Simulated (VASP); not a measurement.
# Driving VASP from ASE on NbSb2

Do ASE scripts that read NbSb2 from different structure formats give one answer, and do several routes find one equilibrium volume? All runs use r2SCAN. Left out of this account: at least 1 further run (self-consistent run: a reference on another mesh). The start is a cell from a database of measured crystal structures.

Method: r2SCAN; plane waves and PAW (Nb_sv, Sb), in VASP 6.6.1.

## (1) Starting point

It takes space group C2/m (No. 12, monoclinic). The conventional cell has a = 10.239 Å, b = 3.632 Å, c = 8.333 Å, α = 90.00°, β = 120.07°, γ = 90.00°. Nearest to Nb lie 8 Sb at 2.84 to 2.97 Å. Nearest to Sb lie 1 Sb at 2.71 Å and 3 Nb at 2.84 to 2.85 Å. Nearest to Sb lie 5 Nb at 2.91 to 2.97 Å and 3 Sb at 3.25 to 3.28 Å. Farther neighbours are not listed.

As a file:

```xyz
6
Lattice="0.0000 -3.6319 0.0000 -5.1195 1.8159 0.0000 -0.9442 1.8159 -7.2115" Properties=species:S:1:pos:R:3 pbc="T T T"
Nb   -3.8210    1.8159   -5.0192
Nb   -2.2427   -1.8160   -2.1923
Sb   -4.7225    0.0000   -7.0168
Sb   -1.3412    0.0000   -0.1947
Sb   -1.6021    0.0000   -4.3774
Sb   -4.4615    0.0000   -2.8341
```

## (2) A single point (r2SCAN, through ASE)

A single point through ASE, with the structure read from a POSCAR.

The input, run.py:

```python
import numpy as np
from ase.calculators.vasp import Vasp
from ase.io import read
from ase.dft.bandgap import bandgap

atoms = read('structure.vasp')

calc = Vasp(
    xc='r2scan',
    pp='PBE',
    prec='Accurate',
    encut=400,
    ediff=1e-06,
    nelm=100,
    ismear=-1,
    sigma=0.05,
    lreal=False,
    algo='Normal',
    lasph=True,
    nbands=29,
    lorbit=11,
    lwave=False,
    lcharg=False,
    kpar=4,
    isif=2,
    pp_version='64',
    setups={'Nb': '_sv', 'Sb': ''},
    kpts=(9, 9, 9),
    gamma=True,
    txt='vasp.out',
)
atoms.calc = calc

print("energy (eV):", round(atoms.get_potential_energy(), 6))
print("Fermi level (eV):", round(calc.get_fermi_level(), 4))
print("forces (eV/A):")
print(np.round(atoms.get_forces(), 4))
print("stress (GPa, Voigt, tension positive):", np.round(atoms.get_stress() * 160.21766, 3))
gap, p1, p2 = bandgap(calc, direct=False)
print("gap on the mesh (eV):", round(gap, 4))
```

The input, structure.vasp:

```
NbSb2
1.0
    0.0000000000     -3.6319000000      0.0000000000
   -5.1195000000      1.8159500000      0.0000000000
   -0.9441863841      1.8159500000     -7.2114939651
Nb Sb
2 4
Direct
    0.1570000000      0.6180000000      0.6960000000
    0.8430000000      0.3820000000      0.3040000000
    0.8580000000      0.7430000000      0.9730000000
    0.1420000000      0.2570000000      0.0270000000
    0.4040000000      0.2010000000      0.6070000000
    0.5960000000      0.7990000000      0.3930000000
```

PAW data sets: Nb_sv and Sb (PBE family, release 64).

Command:

```bash
$ export ASE_VASP_COMMAND="mpirun -np 4 vasp_std"
$ python run.py
```

Log:

```text
energy (eV): -154.290034
Fermi level (eV): 9.971
forces (eV/A):
[[ 0.2077  0.      0.4254]
 [-0.2077 -0.     -0.4254]
 [ 0.5636  0.      0.5207]
 [-0.5636 -0.     -0.5207]
 [-0.0584  0.     -0.1607]
 [ 0.0584 -0.      0.1607]]
stress (GPa, Voigt, tension positive): [-3.299 -1.746 -2.813 -0.     0.86  -0.   ]
gap on the mesh (eV): 0.0
```

Wall time 3.1 min (4 MPI ranks of Intel Xeon 6975P-C (Granite Rapids), shared host); peak memory 2.1 GiB; 12 min of CPU time.

The logs omit lines about the potential files and the build; timing stands in the text.

The INCAR that ASE wrote:

```
ENCUT = 400.000000
SIGMA = 0.050000
EDIFF = 1.00e-06
ALGO = Normal
METAGGA = R2SCAN
PREC = Accurate
ISIF = 2
ISMEAR = -1
KPAR = 4
LORBIT = 11
NBANDS = 29
NELM = 100
LASPH = .TRUE.
LCHARG = .FALSE.
LWAVE = .FALSE.
LREAL = .FALSE.
```

The KPOINTS that ASE wrote:

```
KPOINTS created by Atomic Simulation Environment
0
Gamma
9 9 9
0 0 0
```

vasp.out:

```text
[banner, memory and clock lines left out]
running    4 mpi-ranks, on    1 nodes
 distrk:  each k-point on    1 cores,    4 groups
 distr:  one band on    1 cores,    1 groups

 POSCAR found type information on POSCAR NbSb
 POSCAR found :  2 types and       6 ions
|                                                                             |
|               ----> ADVICE to this user running VASP <----                  |
|                                                                             |
|     You enforced a specific xc type in the INCAR file but a different       |
|     [... a line on the potential file left out ...]
|     I HOPE YOU KNOW WHAT YOU ARE DOING!                                     |
|                                                                             |

 LDA part: xc-table for (None), standard interpolation
 POSCAR, INCAR and KPOINTS ok, starting setup
 FFT: planning ... GRIDC
 FFT: planning ... GRID_SOFT
 FFT: planning ... GRID
 WAVECAR not read
 entering main loop
       N       E                     dE             d eps       ncg     rms          rms(c)
DAV:   1     0.252003270911E+03    0.25200E+03   -0.19000E+04 12442   0.122E+03
DAV:   2    -0.129856129489E+03   -0.38186E+03   -0.37064E+03 14702   0.400E+02
DAV:   3    -0.164920797570E+03   -0.35065E+02   -0.34032E+02 19453   0.102E+02
DAV:   4    -0.168783968036E+03   -0.38632E+01   -0.38273E+01 19485   0.289E+01
DAV:   5    -0.168970575164E+03   -0.18661E+00   -0.18619E+00 18281   0.598E+00    0.138E+01
DAV:   6    -0.154202786288E+03    0.14768E+02   -0.74664E+00 19175   0.233E+01    0.429E+00
DAV:   7    -0.154270354718E+03   -0.67568E-01   -0.71171E-01 18287   0.481E+00    0.261E+00
DAV:   8    -0.154295070682E+03   -0.24716E-01   -0.22555E-01 17387   0.213E+00    0.127E+00
DAV:   9    -0.154293025487E+03    0.20452E-02   -0.57531E-02 16516   0.173E+00    0.307E-01
DAV:  10    -0.154292867145E+03    0.15834E-03   -0.13557E-02 21363   0.491E-01    0.238E-01
DAV:  11    -0.154293325478E+03   -0.45833E-03   -0.90433E-04 16516   0.211E-01    0.106E-01
DAV:  12    -0.154293385093E+03   -0.59615E-04   -0.27744E-04 16114   0.114E-01    0.121E-02
DAV:  13    -0.154293389395E+03   -0.43017E-05   -0.39342E-05 17215   0.350E-02    0.866E-03
DAV:  14    -0.154293388295E+03    0.11000E-05   -0.47121E-06 13321   0.140E-02    0.345E-03
DAV:  15    -0.154293387947E+03    0.34814E-06   -0.83818E-07  9010   0.738E-03
   1 F= -.15429339E+03 E0= -.15429003E+03  d E =-.670860E-02
```

OUTCAR, selected parts (step 2):

```text
ion  position               nearest neighbor table
   1  0.157  0.618  0.696-   4 2.84   3 2.85   3 2.85   6 2.91   6 2.91   5 2.94   5 2.94   5 2.97

  LATTYP: Found a base centered monoclinic cell.
 ALAT       =    10.2390000000
 B/A-ratio  =     0.3547123743
 C/A-ratio  =     0.8138490087
 COS(beta)  =    -0.5010576762

 Subroutine GETGRP returns: Found  4 space group operations
 (whereof  4 operations were pure point group operations)

The static configuration has the point symmetry C_2h.

 Found    205 irreducible k-points:

   k-points           NKPTS =    205   k-points in BZ     NKDIM =    205   number of bands    NBANDS=     29

   dimension x,y,z NGX =    24 NGY =   36 NGZ =   50
   dimension x,y,z NGXF=    48 NGYF=   72 NGZF=  100

   ENCUT  =  400.0 eV  29.40 Ry    5.42 a.u.   5.92  8.86 12.22*2*pi/ulx,y,z

   NELECT =      46.0000    total number of electrons

 k-points in reciprocal lattice and weights: KPOINTS created by Atomic Simulation Env
   0.00000000  0.00000000  0.00000000       0.001
   0.11111111  0.00000000  0.00000000       0.005
   0.22222222 -0.00000000  0.00000000       0.005
   0.33333333  0.00000000  0.00000000       0.005
   0.44444444 -0.00000000  0.00000000       0.005
   0.00000000  0.11111111 -0.00000000       0.003
   0.11111111  0.11111111 -0.00000000       0.005
   0.22222222  0.11111111  0.00000000       0.005
   0.33333333  0.11111111 -0.00000000       0.005
[...]
0.00000000 -0.22222222  0.44444444       0.003
   0.00000000 -0.11111111  0.44444444       0.003

 average (electrostatic) potential at core
       1 -84.1491       2 -84.1491       3 -87.6846       4 -87.6846       5 -87.5100
       6 -87.5100

 E-fermi :   9.9710

 k-point     1 :       0.0000    0.0000    0.0000
  band No.  band energies     occupation
    ...
     19       8.3229      2.00000
     20       8.4425      2.00000
     21       8.9738      2.00000
     22       9.2027      2.00000
     23       9.6082      1.99859
     24      10.5003      0.00005
     25      11.4750      0.00000
     26      12.3179      0.00000
     27      12.4412      0.00000
     28      12.9768      0.00000
    ...

 k-point     2 :       0.1111    0.0000    0.0000
  band No.  band energies     occupation
    ...
     19       8.2193      2.00000
     20       8.3865      2.00000
     21       8.6653      2.00000
     22       8.8995      2.00000
     23       9.5513      1.99955
     24      10.6878      0.00000
     25      11.6603      0.00000
     26      11.8244      0.00000
     27      12.2051      0.00000
     28      12.5298      0.00000
    ...

 k-point     3 :       0.2222   -0.0000    0.0000
  band No.  band energies     occupation
    ...
     19       7.8284      2.00000
     20       8.0367      2.00000
     21       8.5069      2.00000
     22       8.6843      2.00000
     23       9.2444      2.00000
     24      10.9730      0.00000
     25      11.0412      0.00000
     26      11.8282      0.00000
     27      12.1721      0.00000
     28      12.2956      0.00000
    ...

  Total        2.7610148      1.4609388      2.3540637      0.0000000      0.0000000     -0.7195899
  in kB       32.9907850     17.4564506     28.1282120      0.0000000      0.0000000     -8.5982284
  external PRESSURE =      26.1918159 kB  Pullay stress =       0.0000000 kB

  energy-cutoff  :      400.00
  volume of cell :      134.09
      direct lattice vectors                 reciprocal lattice vectors
     0.000000000 -3.631900000  0.000000000    -0.097665788 -0.275337977 -0.056546576
    -5.119500000  1.815950000  0.000000000    -0.195331575  0.000000000  0.025574370
    -0.944186384  1.815950000 -7.211493965     0.000000000  0.000000000 -0.138667522

 POSITION                                       TOTAL-FORCE (eV/Angst)
 -----------------------------------------------------------------------------------
     -3.82100      1.81595     -5.01920         0.207698      0.000000      0.425367
     -2.24268     -1.81595     -2.19229        -0.207698     -0.000000     -0.425367
     -4.72248      0.00000     -7.01678         0.563589      0.000000      0.520681
     -1.34120     -0.00000     -0.19471        -0.563589     -0.000000     -0.520681
     -1.60214     -0.00000     -4.37738        -0.058439      0.000000     -0.160737
     -4.46155      0.00000     -2.83412         0.058439     -0.000000      0.160737
 -----------------------------------------------------------------------------------
    total drift:                                0.000000     -0.000000      0.000000

  FREE ENERGIE OF THE ION-ELECTRON SYSTEM (eV)
  ---------------------------------------------------
  free  energy   TOTEN  =      -154.2933879468 eV

  energy  without entropy=     -154.2866793421  energy(sigma->0) =     -154.29003364

 total charge
# of ion       s       p       d       tot
------------------------------------------
    1        2.142   5.996   2.481  10.619
    2        2.142   5.996   2.481  10.619
    3        1.124   1.324   0.064   2.511
    4        1.124   1.324   0.064   2.511
    5        1.115   1.307   0.054   2.477
    6        1.115   1.307   0.054   2.477
--------------------------------------------------
tot          8.761  17.255   5.198  31.214

[... 3 further parts left out ...]
```

The PAW data sets were made with PBE, which is usual practice but a small mismatch for other functionals. At this level the cell is under a pressure of 2.6 GPa, so at these settings it is away from equilibrium.

This step gave:

```yaml
scf_cycles: 15
electrons: 46
bands: 29
irreducible_k_points: 205
symmetry_operations: 4
free_energy_toten: -154.2934 eV
energy_at_zero_smearing: -154.2900 eV
fermi_energy: 9.971 eV
pressure: 2.619 GPa
metallic_judged_on_the_points_sampled: yes
```

Force by atom:

```
atom  x (eV/Å)  y (eV/Å)  z (eV/Å)   size
 Nb1     0.208     0.000     0.425  0.473
 Nb2    -0.208     0.000    -0.425  0.473
 Sb3     0.564     0.000     0.521  0.767
 Sb4    -0.564     0.000    -0.521  0.767
 Sb5    -0.058     0.000    -0.161  0.171
 Sb6     0.058     0.000     0.161  0.171
```

The pressure is 2.62 GPa and the largest force 0.767 eV/Å, so the cell is not at a minimum at these settings.

(Part 1 of 5 ends here.)

[Lines on the potential files, build, host, timing and source positions are cut from VASP's logs without a mark.]

[Logs are printed without paths, hosts, clocks, repeated set-up lines and the standing remarks that a program may print on its own settings, such as how far it seeks lower states.]

[Hosts, paths, dates, database ids (printed as entryN), source tags and the programs' standing remarks are cut or masked in the printed files.]

[A measured line is paired with the nearest computed mode of its activity, which favours agreement.]

[In band tables of VASP the shares of atoms and orbitals are scaled to a sum of 1 inside the atoms' spheres.]
